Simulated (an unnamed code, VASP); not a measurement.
# Cross-check of Cu4F (F/Cu(100)) between VASP and the unnamed code, part 2 of 2

Wanted: the spread between two codes on one cell, functional and k mesh. The structure shown is the start of the unnamed-code relaxation below; VASP solves that cell, so the two are compared at the walk's first step.

VASP 6.6.1 and the unnamed code.

So far: Set-up; the unnamed code: relaxation, PBE; VASP: single point, PBE, start cell, pair 1.

## Step 4: Side by side

Known differences besides the potentials themselves: the data sets hold 83 valence electrons in the unnamed code (on its default PAW (the set named soft_2) files) and 51 in VASP; the cutoff is 420 eV in the unnamed code and 520 eV in VASP. Total energies have different zeros and are not compared.

Forces (eV/Å; atoms numbered as in POSCAR):

```csv
atom,"unnamed code x, y, z","VASP x, y, z"
Cu1,"0.000, 0.000, 0.118","0.000, 0.000, 0.091"
Cu2,"0.000, 0.000, -0.073","0.000, 0.000, -0.071"
Cu3,"0.000, 0.000, -0.906","0.000, 0.000, -0.895"
Cu4,"0.000, 0.000, -2.793","0.000, 0.000, -2.820"
F5,"0.000, 0.000, 3.654","0.000, 0.000, 3.695"
```

The forces differ by 15 meV/Å r.m.s., which is 1.2 % of the r.m.s. force of 1.223 eV/Å (both taken over all components). Where the cell holds vacuum, a pressure given here is an average over it and none of the material.

## Step 5: unnamed code: relaxation, PBE

The two programs are compared at the cell with which this relaxation starts, whose forces are those of its first step. This pair takes another composition, Cu16F, with 17 atoms.

The structure compared here is the start of the unnamed-code relaxation; VASP solves that cell, so the two are compared at the walk's first step.

File input.yaml:

```yaml
crystal:
  lattice:
    - [5.1053109602, 0.0, 0.0]
    - [0.0, 5.1053109602, 0.0]
    - [0.0, 0.0, 24.1470894331]
  atoms:
    - { symbol: Cu, position: [0.25, 0.25, 0.3727157273] }
    - { symbol: Cu, position: [0.0, 0.0, 0.4474659371] }
    - { symbol: Cu, position: [0.25, 0.25, 0.5235136092] }
    - { symbol: Cu, position: [0.0, 0.0, 0.5970893317] }
    - { symbol: Cu, position: [0.25, 0.75, 0.3727157273] }
    - { symbol: Cu, position: [0.0, 0.5, 0.4474659371] }
    - { symbol: Cu, position: [0.25, 0.75, 0.5235136092] }
    - { symbol: Cu, position: [0.0, 0.5, 0.5970893317] }
    - { symbol: Cu, position: [0.75, 0.25, 0.3727157273] }
    - { symbol: Cu, position: [0.5, 0.0, 0.4474659371] }
    - { symbol: Cu, position: [0.75, 0.25, 0.5235136092] }
    - { symbol: Cu, position: [0.5, 0.0, 0.5970893317] }
    - { symbol: Cu, position: [0.75, 0.75, 0.3727157273] }
    - { symbol: Cu, position: [0.5, 0.5, 0.4474659371] }
    - { symbol: Cu, position: [0.75, 0.75, 0.5235136092] }
    - { symbol: Cu, position: [0.5, 0.5, 0.5970893317] }
    - { symbol: F, position: [0.25, 0.25, 0.6272842727] }
kpoints:
  mp_grid: { grid: [6, 6, 1] }
hamiltonian:
  xc: pbe
scf:
  occupations: { method: fermi_dirac, width: 0.1 }
  convergence: { dr2_threshold: 1.0e-08 }
efield:
  axis: 3
  dipole_correction: true
  ramp_position: 0.97
  ramp_width: 0.06
relax:
  f_tol: 0.02
  max_steps: 60
  constraints: [{ sites: [0, 1, 4, 5, 8, 9, 12, 13] }]
output:
  dos: { projected: true, e_range: [-8, 4] }
  write_potential: true
  write_density: true
  volumetric_format: npy
  elf: true
```

The run is started by

```
> dft run input.yaml --threads 4 --pin off --max-ram 16384MiB --backend cpu --events-out ev --progress --plain --runs-dir out
```

Numbers of over 12 decimals in the logs are rounded to 6 here.

The log of the run:

```text
[...]
Crystal: 17 atoms, lattice volume = 629.375 Å³
Basis set: ecut = 420 eV, 12321 PW (Γ), exchange–correlation on 72×72×324 points (8 copies of the dense FFT grid, shifted against one another)
Bands: 187, of which v1, the nominal top of the filled ones, is band 156 counted from 1 (155 counted from 0)
Symmetry: 8 space group operations
[...]
k-points: 10 of 36
[...]
- { symbol: Cu, position: [0.25, 0.25, 0.521778] }
    - { symbol: Cu, position: [-0.00282936, -0.00282936, 0.597838] }
    - { symbol: Cu, position: [0.25, 0.75, 0.3727157273] }
    - { symbol: Cu, position: [0.0, 0.5, 0.4474659371] }
    - { symbol: Cu, position: [0.25, 0.75, 0.523808] }
    - { symbol: Cu, position: [-0.00282936, 0.502829, 0.597838] }
[...]
- { symbol: Cu, position: [0.75, 0.75, 0.3727157273] }
    - { symbol: Cu, position: [0.5, 0.5, 0.4474659371] }
    - { symbol: Cu, position: [0.75, 0.75, 0.525637] }
    - { symbol: Cu, position: [0.502829, 0.502829, 0.597838] }
    - { symbol: F, position: [0.25, 0.25, 0.651039] }
```

Elapsed: 3.2 min, on 4 threads of Arm Neoverse V2, shared host; peak memory 3 GiB.

## Step 6: VASP: single point, PBE, start cell, pair 2

The same cell, functional, mesh and smearing now go to VASP, with its own data sets.

File INCAR:

```
SYSTEM = Cu16F
PREC = Accurate
ENCUT = 520
EDIFF = 1E-06
NELM = 120
ISMEAR = -1
SIGMA = 0.1
LREAL = .FALSE.
ALGO = Normal
GGA = PE
NBANDS = 113
LASPH = .TRUE.
LORBIT = 11
LWAVE = .FALSE.
LCHARG = .FALSE.
ISIF = 2
LDIPOL = .TRUE.
IDIPOL = 3
DIPOL = 0.5 0.5 0.494
LVHAR = .TRUE.
GGA_COMPAT = .FALSE.
NELMDL = -8
KPAR = 4
```

File POSCAR:

```
Cu16F
1.0
    5.1053109602      0.0000000000      0.0000000000
    0.0000000000      5.1053109602      0.0000000000
    0.0000000000      0.0000000000     24.1470894331
Cu F
16 1
Direct
    0.2500000509      0.2500000509      0.3727157273
    0.0000000979      0.0000000979      0.4474659370
    0.2500000509      0.2500000509      0.5235136117
    0.0000000979      0.0000000979      0.5970893113
    0.2500000509      0.7500000509      0.3727157273
    0.0000000979      0.5000000039      0.4474659370
    0.2500000509      0.7500000509      0.5235136117
    0.0000000979      0.5000000039      0.5970893113
    0.7500000509      0.2500000509      0.3727157273
    0.5000000039      0.0000000979      0.4474659370
    0.7500000509      0.2500000509      0.5235136117
    0.5000000039      0.0000000979      0.5970893113
    0.7500000509      0.7500000509      0.3727157273
    0.5000000039      0.5000000039      0.4474659370
    0.7500000509      0.7500000509      0.5235136117
    0.5000000039      0.5000000039      0.5970893113
    0.2500000509      0.2500000509      0.6272842548
```

File KPOINTS:

```
Automatic mesh
0
Gamma
6 6 1
0 0 0
```

PAW data sets: Cu and F (PBE family, release 64).

The run is started by

```
> mpirun -np 4 vasp_std
```

The log of the run:

```text
[banner, memory and clock lines left out]
running    4 mpi-ranks, on    1 nodes
[...]
|                                                                             |
|               ----> ADVICE to this user running VASP <----                  |
|                                                                             |
|     You have a (more or less) 'large supercell' and for larger cells it     |
|     might be more efficient to use real-space projection operators.         |
|     Therefore, try LREAL= Auto in the INCAR file.                           |
|     Mind: For very accurate calculation, you might also keep the            |
|     reciprocal projection scheme (i.e. LREAL=.FALSE.).                      |
|                                                                             |

 LDA part: xc-table for (Slater+PW92), standard interpolation
 POSCAR, INCAR and KPOINTS ok, starting setup
[...]
entering main loop
       N       E                     dE             d eps       ncg     rms          rms(c)
DAV:   1     0.176906552027E+04    0.17691E+04   -0.76556E+04  2260   0.191E+03
DAV:   2     0.208756152521E+03   -0.15603E+04   -0.15014E+04  2260   0.430E+02
DAV:   3    -0.410367122543E+02   -0.24979E+03   -0.23285E+03  2831   0.214E+02
DAV:   4    -0.701901677632E+02   -0.29153E+02   -0.27887E+02  3207   0.799E+01
[...]
DAV:  33    -0.585531173133E+02   -0.13674E-05   -0.10028E-07  1448   0.346E-03    0.269E-04
DAV:  34    -0.585531183451E+02   -0.10318E-05   -0.59551E-08  1486   0.119E-03    0.296E-04
DAV:  35    -0.585531190699E+02   -0.72478E-06   -0.25771E-08  1447   0.245E-03
   1 F= -.58553119E+02 E0= -.58451388E+02  d E =-.203463E+00
```

OUTCAR, selected parts (step 6):

```text
  Total        3.7124967      3.7124967      4.1269989      0.0000000     -0.0000000      0.0000000
  in kB        9.4507761      9.4507761     10.5059601      0.0000000     -0.0000000      0.0000000
  external PRESSURE =       9.8025041 kB  Pullay stress =       0.0000000 kB

 POSITION                                       TOTAL-FORCE (eV/Angst)
 -----------------------------------------------------------------------------------
      1.27633      1.27633      9.00000        -0.000000      0.000000      0.118557
      0.00000      0.00000     10.80500        -0.000949     -0.000949     -0.109923
      1.27633      1.27633     12.64133         0.000000      0.000000     -1.256467
      0.00000      0.00000     14.41797        -1.410560     -1.410560     -0.633753
      1.27633      3.82898      9.00000        -0.000000      0.000000      0.075305
      0.00000      2.55266     10.80500        -0.000949      0.000949     -0.109923
      1.27633      3.82898     12.64133         0.000000      0.000000     -0.115860
      0.00000      2.55266     14.41797        -1.410560      1.410560     -0.633753
      3.82898      1.27633      9.00000         0.000000     -0.000000      0.075305
      2.55266      0.00000     10.80500         0.000949     -0.000949     -0.109923
      3.82898      1.27633     12.64133        -0.000000      0.000000     -0.115860
      2.55266      0.00000     14.41797         1.410560     -1.410560     -0.633753
      3.82898      3.82898      9.00000        -0.000000      0.000000      0.077520
      2.55266      2.55266     10.80500         0.000949      0.000949     -0.109923
[...]
-----------------------------------------------------------------------------------
    total drift:                               -0.000000     -0.000000     -0.006453

  FREE ENERGIE OF THE ION-ELECTRON SYSTEM (eV)
  ---------------------------------------------------
  free  energy   TOTEN  =       -58.5531190699 eV

  energy  without entropy=      -58.3496562551  energy(sigma->0) =      -58.45138766

[... 3 further parts left out ...]
[key lines of the parts left out:]
E-fermi :  -0.6127
```

## Step 7: Comparison

What differs besides the data sets and the points named for the pairs above, as far as they apply: the data sets hold 311 valence electrons in the unnamed code (on its default PAW (the set named soft_2) files) and 183 in VASP. Total energies have different zeros and are not compared.

Forces on 7 of the 17 atoms, those with the largest forces and the largest differences (eV/Å; atoms numbered as in POSCAR):

```csv
atom,"unnamed code x, y, z","VASP x, y, z"
Cu3,"0.000, 0.000, -1.266","0.000, 0.000, -1.256"
Cu4,"-1.373, -1.373, -0.641","-1.411, -1.411, -0.634"
Cu8,"-1.373, 1.373, -0.641","-1.411, 1.411, -0.634"
Cu12,"1.373, -1.373, -0.641","1.411, -1.411, -0.634"
Cu15,"0.000, 0.000, 0.420","0.000, 0.000, 0.419"
Cu16,"1.373, 1.373, -0.641","1.411, 1.411, -0.634"
F17,"0.000, 0.000, 3.641","0.000, 0.000, 3.697"
```

The forces differ by 18 meV/Å r.m.s., which is 2.3 % of the r.m.s. force of 0.805 eV/Å (both taken over all components). Where the cell holds vacuum, a pressure given here is an average over it and none of the material.

## Step 8: unnamed code: relaxation, PBE

The two programs are compared at the cell with which this relaxation starts, whose forces are those of its first step. This pair takes another composition, Cu8F, with 18 atoms.

The structure compared here is the start of the unnamed-code relaxation; VASP solves that cell, so the two are compared at the walk's first step.

input.yaml: that of step 5 with these lines changed.

```diff
@@ -23,2 +23,3 @@
     - { symbol: F, position: [0.25, 0.25, 0.6272842727] }
+    - { symbol: F, position: [0.75, 0.75, 0.6272842727] }
 kpoints:
```

The run is started by

```
> dft run input.yaml --threads 4 --pin off --max-ram 16384MiB --backend cpu --events-out ev --progress --plain --runs-dir out
```

The log of the run:

```text
[...]
Crystal: 18 atoms, lattice volume = 629.375 Å³
Basis set: ecut = 420 eV, 12321 PW (Γ), exchange–correlation on 72×72×324 points (8 copies of the dense FFT grid, shifted against one another)
Bands: 191, of which v1, the nominal top of the filled ones, is band 159 counted from 1 (158 counted from 0)
Symmetry: 16 space group operations
[...]
k-points: 10 of 36
[...]
- { symbol: Cu, position: [0.25, 0.25, 0.523596] }
    - { symbol: Cu, position: [0, 0, 0.598451] }
    - { symbol: Cu, position: [0.25, 0.75, 0.3727157273] }
    - { symbol: Cu, position: [0.0, 0.5, 0.4474659371] }
    - { symbol: Cu, position: [0.25, 0.75, 0.523897] }
    - { symbol: Cu, position: [0, 0.5, 0.598451] }
[...]
- { symbol: Cu, position: [0.75, 0.75, 0.3727157273] }
    - { symbol: Cu, position: [0.5, 0.5, 0.4474659371] }
    - { symbol: Cu, position: [0.75, 0.75, 0.523596] }
    - { symbol: Cu, position: [0.5, 0.5, 0.598451] }
    - { symbol: F, position: [0.25, 0.25, 0.651196] }
    - { symbol: F, position: [0.75, 0.75, 0.651196] }
```

The job ended after 3.4 min (4 threads of Arm Neoverse V2, shared host; peak memory 3.1 GiB).

## Step 9: VASP: single point, PBE, start cell, pair 3

The same cell, functional, mesh and smearing now go to VASP, with its own data sets.

INCAR: that of step 6 with these lines changed.

```diff
@@ -1,2 +1,2 @@
-SYSTEM = Cu16F
+SYSTEM = Cu8F
 PREC = Accurate
@@ -10,3 +10,3 @@
 GGA = PE
-NBANDS = 113
+NBANDS = 117
 LASPH = .TRUE.
@@ -18,3 +18,3 @@
 IDIPOL = 3
-DIPOL = 0.5 0.5 0.494
+DIPOL = 0.5 0.5 0.502
 LVHAR = .TRUE.
```

File POSCAR:

```
Cu8F
1.0
    5.1053109602      0.0000000000      0.0000000000
    0.0000000000      5.1053109602      0.0000000000
    0.0000000000      0.0000000000     24.1470894331
Cu F
16 2
Direct
    0.2500000039      0.2500000039      0.3727157273
    0.0000000039      0.0000000039      0.4474659370
    0.2500000039      0.2500000039      0.5235136117
    0.0000000039      0.0000000039      0.5970893113
    0.2500000039      0.7500000039      0.3727157273
    0.0000000039      0.5000000039      0.4474659370
    0.2500000039      0.7500000039      0.5235136117
    0.0000000039      0.5000000039      0.5970893113
    0.7500000039      0.2500000039      0.3727157273
    0.5000000039      0.0000000039      0.4474659370
    0.7500000039      0.2500000039      0.5235136117
    0.5000000039      0.0000000039      0.5970893113
    0.7500000039      0.7500000039      0.3727157273
    0.5000000039      0.5000000039      0.4474659370
    0.7500000039      0.7500000039      0.5235136117
    0.5000000039      0.5000000039      0.5970893113
    0.2500000039      0.2500000039      0.6272842548
    0.7500000039      0.7500000039      0.6272842548
```

KPOINTS is that of step 6.

The run is started by

```
> mpirun -np 4 vasp_std
```

The log of the run:

```text
[banner, memory and clock lines left out]
running    4 mpi-ranks, on    1 nodes
[...]
[... a notice as in an earlier step ...]

 LDA part: xc-table for (Slater+PW92), standard interpolation
 POSCAR, INCAR and KPOINTS ok, starting setup
[...]
entering main loop
       N       E                     dE             d eps       ncg     rms          rms(c)
DAV:   1     0.194721483564E+04    0.19472E+04   -0.80172E+04  2340   0.193E+03
DAV:   2     0.293706362171E+03   -0.16535E+04   -0.15851E+04  2340   0.444E+02
DAV:   3    -0.231786500731E+02   -0.31689E+03   -0.29514E+03  3124   0.229E+02
DAV:   4    -0.729138740829E+02   -0.49735E+02   -0.45924E+02  3459   0.953E+01
[...]
DAV:  33    -0.619857284902E+02   -0.13199E-05   -0.61804E-08  1490   0.224E-03    0.371E-04
DAV:  34    -0.619857297368E+02   -0.12466E-05   -0.55696E-08  1460   0.151E-03    0.215E-04
DAV:  35    -0.619857300099E+02   -0.27314E-06   -0.26130E-08  1513   0.104E-03
   1 F= -.61985730E+02 E0= -.61887890E+02  d E =-.195679E+00
```

Parts of OUTCAR (step 9):

```text
  Total       11.2832828     11.2832828      9.7620876     -0.0000000      0.0000000      0.0000000
  in kB       28.7234674     28.7234674     24.8510129     -0.0000000      0.0000000      0.0000000
  external PRESSURE =      27.4326492 kB  Pullay stress =       0.0000000 kB

 POSITION                                       TOTAL-FORCE (eV/Angst)
 -----------------------------------------------------------------------------------
      1.27633      1.27633      9.00000         0.000000     -0.000000      0.097766
      0.00000      0.00000     10.80500        -0.000000      0.000000     -0.138398
      1.27633      1.27633     12.64133         0.000000     -0.000000     -0.914551
      0.00000      0.00000     14.41797        -0.000000     -0.000000     -1.479062
      1.27633      3.82898      9.00000         0.000000     -0.000000      0.096298
      0.00000      2.55266     10.80500        -0.000000      0.000000     -0.138398
      1.27633      3.82898     12.64133         0.000000     -0.000000     -0.214318
      0.00000      2.55266     14.41797        -0.000000      0.000000     -1.479062
      3.82898      1.27633      9.00000         0.000000     -0.000000      0.096298
      2.55266      0.00000     10.80500        -0.000000      0.000000     -0.138398
      3.82898      1.27633     12.64133         0.000000     -0.000000     -0.214318
      2.55266      0.00000     14.41797        -0.000000      0.000000     -1.479062
      3.82898      3.82898      9.00000         0.000000     -0.000000      0.097766
      2.55266      2.55266     10.80500        -0.000000      0.000000     -0.138398
[...]
-----------------------------------------------------------------------------------
    total drift:                               -0.000083     -0.000083     -0.006967

  FREE ENERGIE OF THE ION-ELECTRON SYSTEM (eV)
  ---------------------------------------------------
  free  energy   TOTEN  =       -61.9857300099 eV

  energy  without entropy=      -61.7900507376  energy(sigma->0) =      -61.88789037

[... 1 part as in an earlier step ...]

[... 2 further parts left out ...]
[key lines of the parts left out:]
E-fermi :  -0.3644
```

This run has no spin polarisation, so a moment on Cu, if there is one, isn't seen.

## Step 10: Side by side

What differs besides the data sets and the points named for the pairs above, as far as they apply: the data sets hold 318 valence electrons in the unnamed code (on its default PAW (the set named soft_2) files) and 190 in VASP. Total energies have different zeros and are not compared.

Forces on 8 of the 18 atoms, those with the largest forces and the largest differences (eV/Å; atoms numbered as in POSCAR):

```csv
atom,"unnamed code x, y, z","VASP x, y, z"
Cu3,"0.000, 0.000, -0.925","0.000, 0.000, -0.915"
Cu4,"0.000, 0.000, -1.470","0.000, 0.000, -1.479"
Cu5,"0.000, 0.000, 0.123","0.000, 0.000, 0.096"
Cu8,"0.000, 0.000, -1.470","0.000, 0.000, -1.479"
Cu12,"0.000, 0.000, -1.470","0.000, 0.000, -1.479"
Cu16,"0.000, 0.000, -1.470","0.000, 0.000, -1.479"
F17,"0.000, 0.000, 4.116","0.000, 0.000, 4.170"
F18,"0.000, 0.000, 4.116","0.000, 0.000, 4.170"
```

The forces differ by 13 meV/Å r.m.s., which is 1.4 % of the r.m.s. force of 0.917 eV/Å (both taken over all components). Where the cell holds vacuum, a pressure given here is an average over it and none of the material.

## Step 11: What came out

- r.m.s. force difference (single point, PBE, start cell, pair 1): 1.2 % of the r.m.s. force
- r.m.s. force difference (single point, PBE, start cell, pair 2): 2.3 % of the r.m.s. force
- r.m.s. force difference (single point, PBE, start cell, pair 3): 1.4 % of the r.m.s. force

What this shows: The r.m.s. force difference is 2.3 % of the r.m.s. force (single point, PBE, start cell, pair 2), within the 3 % picked in this series as the mark of a large difference. The data sets hold unlike numbers of valence electrons (83 in the unnamed code and 51 in VASP, 311 in the unnamed code and 183 in VASP and 318 in the unnamed code and 190 in VASP), so part of the differences may come from the potentials. 3 further pairs of this series are not shown here. Such differences can come from data sets, numerical settings and the points named under the comparisons, not from the functional's error against experiment.

[Lines on the potential files, build, host, timing and source positions are cut from VASP's logs without a mark.]

[Logs are printed without paths, hosts, clocks, repeated set-up lines and the standing remarks that a program may print on its own settings, such as how far it seeks lower states.]

[Hosts, paths, dates, database ids (printed as entryN), source tags and the programs' standing remarks are cut or masked in the printed files.]

[VASP runs that did not converge can be left out without a line of their own.]
